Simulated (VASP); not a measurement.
These are PBE GGA, VASP's PBE PAW potentials (set 64) (plane waves; VASP) values and carry that method's errors.

Input for VASP

### POSCAR
```
Sn
3.3144260
  0.0000000000   0.9525803261   1.0000000000
  0.9672253959   0.0000000000   1.0000000000
  0.9672253959   0.9525803261   0.0000000000
Sn
2
Cartesian
  0.0000000000   0.0000000000   0.0000000000
  0.4931862949   0.4762901631   0.5000000000
```

INCAR:
```
! general
SYSTEM  = Sn
PREC    = Accurate
ENCUT   = 400   ! plane-wave cut-off (eV)
LREAL   = F   ! projection in real space or not
LASPH   = T
NBANDS  = 15

! electronic loop
EDIFF   = 1E-6   ! SCF stop (eV)
NELM    = 100   ! most electronic steps
ALGO    = Normal
LMAXMIX = 4

! smearing
ISMEAR  = 0   ! Gaussian
SIGMA   = 0.05   ! width (eV)

! functional
GGA     = PE   ! PBE

! ions
ISIF    = 2   ! forces and stress, cell fixed

! output
LWAVE   = F
LCHARG  = F
```

**KPOINTS**
```
K-points
0
gamma
 7 7 7
```

POTCAR, in this order: Sn_d (PBE.64 set). Program: vasp_std.

**Question.** What will the output report for the number of irreducible k-points (NKPTS), largest plane-wave count, number of space-group operations, FFT grid (NGX, NGY, NGZ)?

**Answer.** 
```yaml
number of irreducible k-points (NKPTS): 100
largest_plane_wave_count: 1247
number_of_space_group_operations: 4
FFT grid (NGX, NGY, NGZ): 30 × 30 × 30
```

The compound is Sn in the diamond structure, grey tin, stable below 13 °C. Here the cell is strained away from cubic and was not relaxed, and the atoms are displaced from their ideal sites, so the symmetry is lower than that of grey tin. The run is one of a series of settings (NBANDS = 15 against the base run), some of them coarse on purpose. VASP warned that the highest band is occupied, so more bands are needed.
